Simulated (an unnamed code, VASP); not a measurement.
## CrTe (zincblende prototype): VASP beside the unnamed code

One calculation is typed for both programs; each brings its own data sets. How far apart do they land? The cell is invented: As first built, before any earlier steps moved the atoms or strained the cell (in the runner's words): zincblende prototype, lattice guessed from radii. It may not be a known or stable phase. The cell is taken from a series of runs on this material, whose earlier steps may have relaxed, scaled, displaced or heated it; both programs get it as it stands.

Program: the unnamed code. Level of theory: plane waves, with VASP 6.6.1 beside it; PBE, DFT+U. Results are calculated unless marked as measured.

## (1) The structure

The structure is cubic, space group F-43m (No. 216). The conventional cell has a = 6.489 Å, b = 6.489 Å, c = 6.489 Å, α = 90.00°, β = 90.00°, γ = 90.00°. Nearest to Cr lie 4 Te at 2.81 Å. Nearest to Te lie 4 Cr at 2.81 Å. As first built, before any earlier steps moved the atoms or strained the cell (in the runner's words): zincblende prototype, lattice guessed from radii. Farther neighbours and most contacts between anions are not listed.

Coordinates:

```xyz
2
Lattice="0.0000 3.2447 3.2447 3.2447 0.0000 3.2447 3.2447 3.2447 0.0000" Properties=species:S:1:pos:R:3 pbc="T T T"
Cr    0.0000    0.0000    0.0000
Te    1.6223    1.6223    1.6223
```

## (2) VASP: relaxation of cell and atoms, PBE, DFT+U

The relaxed volume is the usual yardstick between codes: in a stiff, nearly cubic crystal its relative difference is about their pressure difference at one cell divided by the bulk modulus.

Lines of VASP's logs that name or quote its potential files are left out.

Input file INCAR:

```
SYSTEM = CrTe
PREC     = Accurate       ! precision mode
ENCUT    = 600            ! plane-wave cutoff, eV
EDIFF    = 1E-6           ! SCF threshold, eV
ISMEAR   = -1             ! smearing method
SIGMA    = 0.05           ! smearing width, eV
LREAL    = .FALSE.        ! projectors in reciprocal space
LASPH    = .TRUE.         ! aspherical terms in the spheres
NELM     = 150            ! most SCF steps
ALGO     = Normal         ! electronic algorithm
ISIF     = 3              ! what is computed and relaxed
LWAVE    = .FALSE.        ! write WAVECAR
LCHARG   = .FALSE.        ! write CHGCAR
ISPIN    = 2              ! spin polarisation
MAGMOM   = 3 0            ! initial moments
LORBIT   = 11             ! projections on sites
LMAXMIX  = 4              ! l up to which the mixer works
LDAU     = .TRUE.         ! DFT+U
LDAUTYPE = 2            
LDAUL    = 2 -1           ! shell
LDAUU    = 4.02 0         ! U, eV
LDAUJ    = 0 0          
LDAUPRINT= 1            
GGA      = PE             ! functional
IBRION   = 2              ! ionic algorithm
NSW      = 60             ! ionic steps
EDIFFG   = -0.01          ! ionic threshold
```

Input file POSCAR:

```
CrTe
1.0
    0.0000000000      3.2447000000      3.2447000000
    3.2447000000      0.0000000000      3.2447000000
    3.2447000000      3.2447000000      0.0000000000
Cr Te
1 1
Direct
    0.0000000000      0.0000000000      0.0000000000
    0.2500000000      0.2500000000      0.2500000000
```

Input file KPOINTS:

```
regular mesh
0
G
  6 6 6
  0 0 0
```

The projector-augmented-wave data sets are Cr_pv and Te (PBE family, release 64).

Started as:

```
$ mpirun -np 1 vasp_std > vasp.out
```

Numbers of over 12 decimals in the logs are rounded to 6 here.

The program printed:

```text
[banner, memory and clock lines left out]
POSCAR found type information on POSCAR CrTe
 POSCAR found :  2 types and       2 ions
 LDA part: xc-table for (Slater+PW92), standard interpolation
 POSCAR, INCAR and KPOINTS ok, starting setup
 FFT: planning ... GRIDC
 FFT: planning ... GRID_SOFT
 FFT: planning ... GRID
 WAVECAR not read
 entering main loop
N       E                     dE             d eps       ncg     rms          rms(c)
DAV:   1     0.113748786278E+03    0.11375E+03   -0.97059E+03  1080   0.114E+03
DAV:   2    -0.403447050345E+01   -0.11778E+03   -0.11225E+03  1009   0.266E+02
DAV:   3    -0.894455514767E+01   -0.49101E+01   -0.48598E+01  1289   0.604E+01
DAV:   4    -0.904007543250E+01   -0.95520E-01   -0.95502E-01  1283   0.748E+00
DAV:   5    -0.904198995652E+01   -0.19145E-02   -0.19145E-02  1331   0.896E-01    0.725E+00
DAV:   6    -0.107243576570E+02   -0.16824E+01   -0.10631E+01   998   0.277E+01    0.962E+00
DAV:   7    -0.104420339578E+02    0.28232E+00   -0.12442E+00  1102   0.156E+01    0.337E+00
DAV:   8    -0.104351417242E+02    0.68922E-02   -0.31245E-01  1143   0.538E+00    0.153E+00
DAV:   9    -0.104425033453E+02   -0.73616E-02   -0.45256E-02  1163   0.161E+00    0.653E-01
DAV:  10    -0.104434751840E+02   -0.97184E-03   -0.12605E-02  1130   0.117E+00    0.192E-01
DAV:  11    -0.104439543616E+02   -0.47918E-03   -0.15002E-03  1128   0.305E-01    0.103E-01
DAV:  12    -0.104440874736E+02   -0.13311E-03   -0.11023E-04  1235   0.894E-02    0.400E-02
DAV:  13    -0.104441315149E+02   -0.44041E-04   -0.58452E-05  1101   0.672E-02    0.164E-02
DAV:  14    -0.104441433526E+02   -0.11838E-04   -0.13537E-05  1121   0.253E-02    0.814E-03
DAV:  15    -0.104441451553E+02   -0.18027E-05   -0.59221E-06  1192   0.203E-02    0.515E-03
DAV:  16    -0.104441458279E+02   -0.67260E-06   -0.60405E-07   957   0.814E-03
   1 F= -.10444146E+02 E0= -.10439900E+02  d E =-.104441E+02  mag=     4.0000
       N       E                     dE             d eps       ncg     rms          rms(c)
DAV:   1    -0.113806387796E+02   -0.93649E+00   -0.15048E+01  1123   0.476E+01    0.839E+00
DAV:   2    -0.103855588710E+02    0.99508E+00   -0.47654E+00  1182   0.267E+01    0.640E+00
DAV:   3    -0.104973431329E+02   -0.11178E+00   -0.31816E-01  1161   0.617E+00    0.132E+00
DAV:   4    -0.104729935713E+02    0.24350E-01   -0.11871E-01  1146   0.356E+00    0.761E-01
DAV:   5    -0.104677734156E+02    0.52202E-02   -0.24561E-02  1086   0.121E+00    0.464E-01
DAV:   6    -0.104673324999E+02    0.44092E-03   -0.13968E-03  1298   0.343E-01    0.333E-01
DAV:   7    -0.104672303957E+02    0.10210E-03   -0.36814E-04  1144   0.150E-01    0.133E-01
DAV:   8    -0.104672366303E+02   -0.62345E-05   -0.13167E-04  1198   0.120E-01    0.289E-02
DAV:   9    -0.104672397499E+02   -0.31196E-05   -0.13024E-05  1214   0.365E-02    0.132E-02
DAV:  10    -0.104672394849E+02    0.26497E-06   -0.20757E-06  1064   0.119E-02
   2 F= -.10467239E+02 E0= -.10463273E+02  d E =-.230937E-01  mag=     4.0000
       N       E                     dE             d eps       ncg     rms          rms(c)
DAV:   1    -0.104693381152E+02   -0.20984E-02   -0.34547E-02  1103   0.236E+00    0.415E-01
DAV:   2    -0.104670941484E+02    0.22440E-02   -0.10227E-02  1175   0.136E+00    0.347E-01
DAV:   3    -0.104673509893E+02   -0.25684E-03   -0.59252E-04  1173   0.262E-01    0.745E-02
DAV:   4    -0.104672739744E+02    0.77015E-04   -0.26677E-04  1124   0.176E-01    0.392E-02
DAV:   5    -0.104672577405E+02    0.16234E-04   -0.66816E-05  1072   0.482E-02    0.231E-02
DAV:   6    -0.104672557819E+02    0.19586E-05   -0.81618E-06  1263   0.282E-02    0.155E-02
DAV:   7    -0.104672554569E+02    0.32502E-06   -0.11486E-06   831   0.103E-02
   3 F= -.10467255E+02 E0= -.10463277E+02  d E =-.231096E-01  mag=     4.0000
[... lines that VASP prints between these steps are left out, but for these:]
 reached required accuracy - stopping structural energy minimisation
```

OUTCAR, selected parts (step 2):

```text
 ion  position               nearest neighbor table
   1  0.000  0.000  0.000-   2 2.81   2 2.81   2 2.81   2 2.81
   2  0.250  0.250  0.250-   1 2.81   1 2.81   1 2.81   1 2.81

The overall configuration has the point symmetry T_d .

----------------------------------------------------------------------------------------

  volume of cell :      68.3209

  direct lattice vectors                    reciprocal lattice vectors
     0.000000000  3.244700000  3.244700000    -0.154097451  0.154097451  0.154097451
     3.244700000  0.000000000  3.244700000     0.154097451 -0.154097451  0.154097451
     3.244700000  3.244700000  0.000000000     0.154097451  0.154097451 -0.154097451

 Following reciprocal coordinates:
            Coordinates               Weight
  0.000000  0.000000  0.000000      1.000000
  0.166667  0.000000  0.000000      8.000000
  0.333333  0.000000  0.000000      8.000000
  0.500000  0.000000  0.000000      4.000000
  0.166667  0.166667  0.000000      6.000000
  0.333333  0.166667  0.000000     24.000000
  0.500000  0.166667  0.000000     24.000000
 -0.333333  0.166667  0.000000     24.000000
 -0.166667  0.166667  0.000000     12.000000
  0.333333  0.333333  0.000000      6.000000
  0.500000  0.333333  0.000000     24.000000
 -0.333333  0.333333  0.000000     12.000000
  0.500000  0.500000  0.000000      3.000000
  0.500000  0.333333  0.166667     24.000000
 -0.333333  0.333333  0.166667     24.000000
 -0.333333  0.500000  0.166667     12.000000
[...]
13       8.5827      0.00000
     14      11.3344      0.00000
     15      11.3344      0.00000

 k-point     5 :       0.1667    0.1667    0.0000
  band No.  band energies     occupation
      1     -35.6387      1.00000
      2     -35.6383      1.00000
      3     -35.6383      1.00000
      4      -7.4187      1.00000
      5       1.5656      1.00000
      6       2.1684      1.00000
      7       2.1684      1.00000
      8       7.1970      0.00000
      9       7.7345      0.00000
     10       8.0213      0.00000
     11       8.8019      0.00000
     12       8.9466      0.00000
     13       8.9466      0.00000
     14       9.8603      0.00000
     15      10.9505      0.00000

 k-point     6 :       0.3333    0.1667    0.0000
  band No.  band energies     occupation
      1     -35.6396      1.00000
      2     -35.6385      1.00000
      3     -35.6385      1.00000
      4      -7.1958      1.00000
      5       0.7508      1.00000
      6       1.9890      1.00000
      7       2.0583      1.00000
      8       6.9634      0.00000
      9       7.6176      0.00000
     10       8.0597      0.00000
     11       8.6359      0.00000
     12       8.8006      0.00000
     13       9.0505      0.00000
     14      10.2117      0.00000
     15      11.1365      0.00000

 k-point     7 :       0.5000    0.1667    0.0000
  band No.  band energies     occupation
      1     -35.6404      1.00000
      2     -35.6388      1.00000
      3     -35.6386      1.00000
      4      -6.9971      1.00000
      5       0.1781      1.00000
      6       1.7083      1.00000
      7       2.0659      1.00000
      8       6.8975      0.00000
      9       7.3951      0.00000
     10       7.8981      0.00000
     11       8.5417      0.00000
     12       8.7430      0.00000
     13       9.1143      0.00000
     14      10.8656      0.00000
     15      11.6663      0.00000

------------------------ aborting loop because EDIFF is reached ----------------------------------------

  FORCE on cell =-STRESS in cart. coord.  units (eV):
  Direction    XX          YY          ZZ          XY          YZ          ZX
  --------------------------------------------------------------------------------------
  augment    63.80851    63.80851    63.80851    -0.00000    -0.00000    -0.00000
  -------------------------------------------------------------------------------------
  Total       -0.0141953     -0.0141953     -0.0141953      0.0000000      0.0000000      0.0000000
  in kB       -0.3518650     -0.3518650     -0.3518650      0.0000000      0.0000000      0.0000000
  external PRESSURE =      -0.3518650 kB  Pullay stress =       0.0000000 kB

 VOLUME and BASIS-vectors are now :
 -----------------------------------------------------------------------------
  energy-cutoff  :      600.00
  volume of cell :       64.64
      direct lattice vectors                 reciprocal lattice vectors
     0.000000000  3.185294675  3.185294675    -0.156971348  0.156971348  0.156971348
     3.185294675  0.000000000  3.185294675     0.156971348 -0.156971348  0.156971348
     3.185294675  3.185294675  0.000000000     0.156971348  0.156971348 -0.156971348

 POSITION                                       TOTAL-FORCE (eV/Angst)
 -----------------------------------------------------------------------------------
      0.00000      0.00000      0.00000        -0.000000     -0.000000     -0.000000
      1.59265      1.59265      1.59265         0.000000      0.000000      0.000000
 -----------------------------------------------------------------------------------
    total drift:                               -0.000000     -0.000000     -0.000000

  FREE ENERGIE OF THE ION-ELECTRON SYSTEM (eV)
  ---------------------------------------------------
  free  energy   TOTEN  =       -10.4672554569 eV

  energy  without entropy=      -10.4592987928  energy(sigma->0) =      -10.46327712

 reached required accuracy - stopping structural energy minimisation

 total charge
# of ion       s       p       d       tot
------------------------------------------
    1        0.234   6.139   4.184  10.556
    2        1.350   2.063   0.026   3.439
--------------------------------------------------
tot          1.584   8.202   4.210  13.995

 magnetization (x)
# of ion       s       p       d       tot
------------------------------------------
    1        0.057   0.027   3.944   4.028
    2       -0.012  -0.307   0.020  -0.299
--------------------------------------------------
tot          0.046  -0.280   3.963   3.729

[... 9 further parts left out ...]
```

A U on the itinerant d states of such a compound is hard to justify; it moves the bands at the Fermi level and favours large moments.

[end of part 1 of 2]

[Lines on the potential files, build, host, timing and source positions are cut from VASP's logs without a mark.]

[Logs are printed without paths, hosts, clocks, repeated set-up lines and the standing remarks that a program may print on its own settings, such as how far it seeks lower states.]

[Hosts, paths, dates, database ids (printed as entryN), source tags and the programs' standing remarks are cut or masked in the printed files.]

[VASP runs that did not converge can be left out without a line of their own.]
